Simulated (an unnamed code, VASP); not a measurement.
# TiGe: VASP beside the unnamed code, part 2 of 2

Wanted: the spread between two codes on one cell, functional and k mesh. The cell is generated by rule, not measured, and may not be a known phase. The cell is taken from a series of runs on this material, whose earlier steps may have relaxed, scaled, displaced or heated it; both programs get it as it stands.

VASP 6.6.1 and the unnamed code.

So far: The structure; VASP: zone-centre phonons, PBE.

The structure was built from a prototype and need not be the compound's stable phase.

**3. The unnamed code: zone-centre phonons, PBE**

Level of this step: the unnamed code beside VASP: Kohn-Sham DFT, plane waves, PBE (unnamed code).

The unnamed code runs on its default PAW (the set named soft_2) files.

The same cell, functional, mesh and smearing now go to the unnamed code, which takes its cutoff from its data sets.

input.yaml reads:

```yaml
crystal:
  lattice:
    - [0.0, 2.5967582877, 2.5967582877]
    - [2.5967582877, 0.0, 2.5967582877]
    - [2.5967582877, 2.5967582877, 0.0]
  atoms:
    - { symbol: Ti, position: [0.0, 0.0, 0.0] }
    - { symbol: Ge, position: [0.5, 0.5, 0.5] }
kpoints:
  mp_grid: { grid: [12, 12, 12] }
hamiltonian:
  xc: pbe
scf:
  occupations: { method: methfessel_paxton, width: 0.15 }
output:
  eigenvalues: true
phonons:
  method: dfpt
  qmesh: [4, 4, 4]
  temperatures: { t_max: 1000, t_step: 50 }
  qpath:
    path:
      - [[0.0, 0.0, 0.0], [0.5, 0.0, 0.5], [0.625, 0.25, 0.625]]
      - [[0.375, 0.375, 0.75], [0.0, 0.0, 0.0], [0.5, 0.5, 0.5], [0.5, 0.25, 0.75], [0.5, 0.0, 0.5]]
    npoints: 10
```

Launch:

```sh
> dft run input.yaml --threads 4 --pin off --max-ram 7168MiB --backend cpu --events-out ev --progress --plain --runs-dir out
```

Numbers of over 12 decimals in the logs are rounded to 6 here.

The program printed:

```text
Engine: dft, aarch64-unknown-linux-gnu
Pseudopotentials: kind: paw
Pseudopotential: Ti, paw, valence charge 12, recommended cutoff 420 eV (normal), Ti.paw
Pseudopotential: Ge, paw, valence charge 14, recommended cutoff 420 eV (normal), Ge.paw
Functional definition: PBE
  parameter kappa = 0.804
  parameter beta = 0.066725
  exchange = pbe_x(kappa = kappa, mu = beta*pi^2/3)
  correlation = pbe_c(beta = beta)
Crystal: 2 atoms, lattice volume = 35.021 Å³
Basis set: ecut = 420 eV, 701 PW (Γ), exchange–correlation on 50×50×50 points (8 copies of the dense FFT grid, shifted against one another)
Bands: 17, of which v1, the nominal top of the filled ones, is band 13 counted from 1 (12 counted from 0)
Symmetry: 48 space group operations
k-points: 72 of 1728
Non-local potential: Ti, projectors of the file, l = 0: 3, l = 1: 2, l = 2: 3, l = 3: 1
Non-local potential: Ge, projectors of the file, l = 0: 2, l = 1: 2, l = 2: 3, l = 3: 1
PAW form: soft (Blöchl's): semilocal exchange-correlation on the pseudo side does not see the compensation charge
PAW one-centre angular grid: Ti, 590 points (default); XC on 64 Gauss nodes
PAW one-centre angular grid: Ge, 590 points (default); XC on 64 Gauss nodes
Initial density: superposition of atomic densities (neutral atoms: chi_scale 0, normalization atom), corrected by the library's trained network
Initial wavefunctions: pseudopotential atomic-orbital guess
Functional: x = pbe(κ = 0.804, μ = 0.219515), c = pbe(β = 0.066725)
SCF iter   1: F=—  HF=-6795.602300 eV  |F-HF|=—  |Δ(HF+E_count)|=         —  Δρ=6.14e-3  dr2=1.35e-2  ethr=1.77e-3  ⟨swp⟩=4.5  Hψ=5051  notcnv=0
preconditioner: auto → Kerker (q_TF=auto, 2.596 Å⁻¹)  [metal: Δε(μ)=0.035 eV  Ē_g=16.943 eV  σ=0.150 eV  W_gap=0.19  n_scr=14 (ndim 8)  ℏωp=26.6 eV  f_vac=0.000  D(μ)=0.56/eV (n_scr^D=0)]
SCF iter   2: F=—  HF=-6795.601001 eV  |F-HF|=—  |Δ(HF+E_count)|=   1.30e-3  S|Δr|=    0.00e0  Δρ=3.57e-3  dr2=4.42e-3  ethr=5.18e-5  ⟨swp⟩=1.0  Hψ=1800  notcnv=0
SCF iter   3: F=—  HF=-6795.600595 eV  |F-HF|=—  |Δ(HF+E_count)|=   4.06e-4  S|Δr|=    0.00e0  Δρ=7.88e-4  dr2=2.21e-4  ethr=1.70e-5  ⟨swp⟩=2.9  Hψ=1885  notcnv=0
SCF iter   4: F=—  HF=-6795.600469 eV  |F-HF|=—  |Δ(HF+E_count)|=   1.26e-4  S|Δr|=    0.00e0  Δρ=2.58e-4  dr2=2.44e-5  ethr=8.52e-7  ⟨swp⟩=2.0  Hψ=1847  notcnv=0
SCF iter   5: F=—  HF=-6795.600465 eV  |F-HF|=—  |Δ(HF+E_count)|=   3.56e-6  S|Δr|=    0.00e0  Δρ=6.28e-5  dr2=1.09e-6  ethr=9.37e-8  ⟨swp⟩=3.0  Hψ=2112  notcnv=0
SCF iter   6: F=—  HF=-6795.600470 eV  |F-HF|=—  |Δ(HF+E_count)|=   5.19e-6  S|Δr|=    0.00e0  Δρ=1.39e-5  dr2=5.51e-8  ethr=4.19e-9  ⟨swp⟩=2.0  Hψ=1866  notcnv=0
SCF iter   7: F=—  HF=-6795.600470 eV  |F-HF|=—  |Δ(HF+E_count)|=   2.66e-9  S|Δr|=    0.00e0  Δρ=3.16e-6  dr2=2.94e-9  ethr=2.12e-10  ⟨swp⟩=2.0  Hψ=1859  notcnv=0
SCF iter   8: F=—  HF=-6795.600470 eV  |F-HF|=—  |Δ(HF+E_count)|=  4.38e-10  S|Δr|=    0.00e0  Δρ=8.49e-7  dr2=3.03e-10  ethr=1.13e-11  ⟨swp⟩=2.4  Hψ=2121  notcnv=0
SCF iter   9: F=-6795.600470 eV  HF=-6795.600470 eV  |F-HF|=9.09e-12  |Δ(HF+E_count)|=  1.00e-11  S|Δr|=    0.00e0  Δρ=2.00e-7  dr2=7.52e-12  ethr=1.00e-12  ⟨swp⟩=3.5  Hψ=5472  notcnv=0
SCF 1 converged in 9 iterations: F = -6795.600470 eV  dr2 = 7.52e-12
  greatest PAW one-centre occupation: 0.999 electrons in one spin orbital (limit 2), on the Ti atom at site 0 (counted from 0), in its partial waves of l = 0
Initial density: read from a saved state, or passed on in memory by an earlier SCF of this step, an earlier step, the calling program or the single point that the run made first
iter 1 solved again at ethr=8.68e-9 eV; its pass at ethr=3.10e-3 eV (dr2=2.26e-6 eV) is discarded
SCF iter   1: F=—  HF=-6795.600470 eV  |F-HF|=—  |Δ(HF+E_count)|=         —  Δρ=1.50e-7  dr2=4.88e-12  ethr=8.68e-9  ⟨swp⟩=3.0  Hψ=8545  notcnv=0
eigensolver tolerance schedule: the retry pair's looser diagonalisation over-reported the residual by 462720.50 of it (diagonalisation noise at an unbounded share of the residual, at the tolerance the schedule requests for it); recorded, not acted on — ethr = c·dr2/N_el stays at c = 1.0e-1
preconditioner: auto → Kerker (q_TF=auto, 2.596 Å⁻¹)  [metal: Δε(μ)=0.038 eV  Ē_g=16.854 eV  σ=0.150 eV  W_gap=0.21  n_scr=14 (ndim 8)  ℏωp=26.6 eV  f_vac=0.000  D(μ)=0.56/eV (n_scr^D=0)]
SCF iter   2: F=-6795.600470 eV  HF=-6795.600470 eV  |F-HF|=2.73e-12  |Δ(HF+E_count)|=   1.87e-9  S|Δr|=    0.00e0  Δρ=1.30e-7  dr2=3.96e-12  ethr=1.00e-12  ⟨swp⟩=4.4  Hψ=4093  notcnv=0
SCF 2 converged in 2 iterations: F = -6795.600470 eV  dr2 = 3.96e-12
phonons: the bands overlap, so this run is a metal and interpolates without the dipole-dipole term. If the crystal is really an insulator or semiconductor, its LO-TO splitting is missing
NSCF: frozen V_eff on 72 k-points
NSCF: frozen V_eff on 163 k-points
DFPT response loops at q = (0, 0, 0) (fractional): preconditioner auto → Kerker (q_TF=auto, 2.596 Å⁻¹) (partly filled bands, converged f_vac=0.000); β = 1.00, the filter's whole step (`scf.mixing.beta` (0.50) is not read by the response loops under this deck's `scf.mixing.preconditioner`; to damp them name `kerker` or `kerker_dos`, under which they read `scf.mixing.beta`, and type it under 1.00, their step now; both keys bind the ground state too); Broyden in place of MSR1
NSCF: frozen V_eff on 1872 k-points
DFPT response loops at q = (0, 0, 0.25) (fractional): mixed as the last ones told, above
NSCF: frozen V_eff on 952 k-points
DFPT response loops at q = (0, 0, -0.5) (fractional): mixed as the last ones told, above
NSCF: frozen V_eff on 1020 k-points
DFPT response loops at q = (0, 0.25, 0.25) (fractional): mixed as the last ones told, above
NSCF: frozen V_eff on 3456 k-points
DFPT response loops at q = (0, 0.25, -0.5) (fractional): mixed as the last ones told, above
NSCF: frozen V_eff on 1872 k-points
DFPT response loops at q = (0, 0.25, -0.25) (fractional): mixed as the last ones told, above
NSCF: frozen V_eff on 560 k-points
DFPT response loops at q = (0, -0.5, -0.5) (fractional): mixed as the last ones told, above
NSCF: frozen V_eff on 1020 k-points
DFPT response loops at q = (0.25, -0.5, -0.25) (fractional): mixed as the last ones told, above
SCF converged after 9 iterations
Stability not checked: this state was not tested for a lower state beside it, because cold or Methfessel-Paxton smearing, or corrected tetrahedra, fill the levels in a way that the test cannot read (fill_not_monotonic; see scf.lower_state_search)
Free energy (F): -6795.600470 eV
Harris-Foulkes:  -6795.600470 eV  (|F-HF|=9.09e-12)
Internal energy: -6795.601274 eV  (E = F + TS)
E sigma→0 (E₀):  -6795.600671 eV
Entropy (-TS):   0.000803 eV (0.402 meV/atom)
Fermi energy:    12.403533 eV
--- Per-component energies (eV) ---
  E_band       = -260.662014
  E_kinetic    = 384.909272
  E_local      = -2993.526558  (includes V_loc(G=0)·N_el)
  E_nonlocal   = 426.591211
  E_hartree    = 1296.125986
  E_xc         = -174.151688
  E_vxc        = -188.052118  (∫ρ·V_xc dr)
  E_paw        = -3066.898903  (= ΣΔE_a)
  E_vpaw       = -482.836256  (= ΣTr[D̂ρ^β])
  E_aug_tail   = 0.000353  (compensation charges beyond the density's cutoff)
  E_ewald      = -2668.650947
  E_smearing   = 0.000803  (= −TS)
  E_closure    = -0.000000  (closes the sum)
  Σ components = -6795.600470   (vs F -6795.600470, Δ=0.00e0)
--- Band table (eV; the first three rows and the last of 72) ---
  k-point 0: bands = [... 9 lower, 1.6112, 12.5001, 12.5001, 12.5001, 12.9166, 12.9166, 15.6038, 15.6038]
  k-point 1: bands = [... 9 lower, 1.7248, 12.2535, 12.4473, 12.4473, 12.7540, 12.7540, 15.2511, 15.9621]
  k-point 2: bands = [... 9 lower, 2.0594, 11.4772, 11.9742, 11.9742, 12.8504, 12.8504, 14.7077, 16.7418]
  k-point 71: bands = [... 9 lower, 4.6134, 9.5023, 9.5023, 10.3197, 14.0695, 14.0695, 14.1702, 14.5613]
--- Phonons (Γ-DFPT): 2 representative perturbations + reference (Σ response iterations 6) ---
  ASR residual: 6.892e-5 → 0.000e0 eV/Å²; symmetrization residual: 1.099e-5 eV/Å²
  ASR residual per site (eV/Å²): 6.89e-5 2.23e-5
  Γ frequencies (cm⁻¹): 0.00 0.00 0.00 286.91 286.91 286.91
--- Phonons (arbitrary-q DFPT): 8 irreducible q on the 4×4×4 mesh ---
  q = [0.0000, 0.0000, 0.0000] (star 1, of the zone-centre solve; hermiticity 2.52e-6, symmetrization 1.60e-12): -0.00 -0.00 0.00 286.91 286.91 286.91
  q = [0.0000, 0.0000, 0.2500] (star 8, 2 solved perturbations on 936 of 1728 k-point pairs; hermiticity 2.40e-6, symmetrization 1.30e-12): 102.81 102.81 134.06 261.58 261.58 279.38
  q = [0.0000, 0.0000, -0.5000] (star 4, 2 solved perturbations on 476 of 1728 k-point pairs; hermiticity 1.04e-13, symmetrization 5.71e-13): 189.57 189.57 205.73 205.73 212.53 268.19
  q = [0.0000, 0.2500, 0.2500] (star 6, 4 solved perturbations in 1608 linear systems a pass and spin channel, the states on 510 of 1728 k-point pairs; hermiticity 6.70e-7, symmetrization 1.33e-13): 63.59 63.59 183.35 232.13 275.07 275.07
  q = [0.0000, 0.2500, -0.5000] (star 24, 4 solved perturbations in 5328 linear systems a pass and spin channel, the states on 1728 of 1728 k-point pairs; hermiticity 1.51e-6, symmetrization 1.75e-13): 141.15 144.06 153.95 247.55 256.44 275.97
  q = [0.0000, 0.2500, -0.2500] (star 12, 4 solved perturbations in 2892 linear systems a pass and spin channel, the states on 936 of 1728 k-point pairs; hermiticity 2.54e-6, symmetrization 4.48e-13): 80.19 177.52 206.68 222.42 246.43 276.44
  q = [0.0000, -0.5000, -0.5000] (star 3, 4 solved perturbations in 886 linear systems a pass and spin channel, the states on 280 of 1728 k-point pairs; hermiticity 4.44e-6, symmetrization 5.88e-13): 90.75 98.21 98.21 264.31 264.31 271.11
  q = [0.2500, -0.5000, -0.2500] (star 6, 4 solved perturbations in 1544 linear systems a pass and spin channel, the states on 510 of 1728 k-point pairs; hermiticity 3.01e-6, symmetrization 4.62e-13): 102.20 102.20 201.48 233.91 271.14 271.14
  sum rule: each row above includes the acoustic sum rule's correction from the zone centre's row sums; it moved no ω² by more than (0.63 cm⁻¹)²
  mesh force constants: q→R imaginary residual 5.14e-18; ASR residual 6.892e-5 → 0.000e0 eV/Å²; symmetrization residual 7.105e-15 eV/Å²
  interpolated dispersion: 62 rows × 6 modes
  density of states and harmonic sums: on the 24×24×24 q-mesh, interpolated from the force constants of a 4×4×4 supercell (no non-analytic term)
  largest difference from the sums on the solved wave vectors: F 1.17e-2 eV, S 1.57e-5 and C_V 4.02e-6 eV/K
  zero-point energy: 0.073493 eV/cell   skipped modes (ω ≤ 0): 3   left out of the sums: 3.62e-5 of the cell's modes: C_V's classical limit lies that fraction below 3 k_B per atom; for a crystal, a wire or a layer, F and S can be off by more, and a phonons.interpolated_qmesh denser along its periods is the remedy for the sampling
```

Wall time 5.1 min (4 threads of Arm Neoverse V1, shared host).

**4. Comparison**

Known differences besides the potentials themselves: VASP's run holds the zone centre alone; the cutoff is 420 eV in the unnamed code and 500 eV in VASP. Total energies have different zeros and are not compared.

Both answers:

```tsv
quantity	unnamed code	VASP	difference
optical mode 1 to 3 (cm⁻¹)	286.9	288.1	-0.40 %
```

Modes are paired by rising frequency, not by their patterns, so a pair may set unlike modes beside each other; they are those without the splitting of longitudinal modes.

**5. Summary of results**

```json
{"r.m.s. difference of the optical zone-centre modes, each program's sorted by frequency (zone-centre phonons, PBE)": "1.2 cm⁻¹"}
```

In words: The r.m.s. difference of the optical zone-centre modes, each program's sorted by frequency is 1.2 cm⁻¹ (zone-centre phonons, PBE). How closely two codes agree says nothing of how well the functional describes the real material.

[Lines on the potential files, build, host, timing and source positions are cut from VASP's logs without a mark.]

[Logs are printed without paths, hosts, clocks, repeated set-up lines and the standing remarks that a program may print on its own settings, such as how far it seeks lower states.]

[Hosts, paths, dates, database ids (printed as entryN), source tags and the programs' standing remarks are cut or masked in the printed files.]

[VASP runs that did not converge can be left out without a line of their own.]
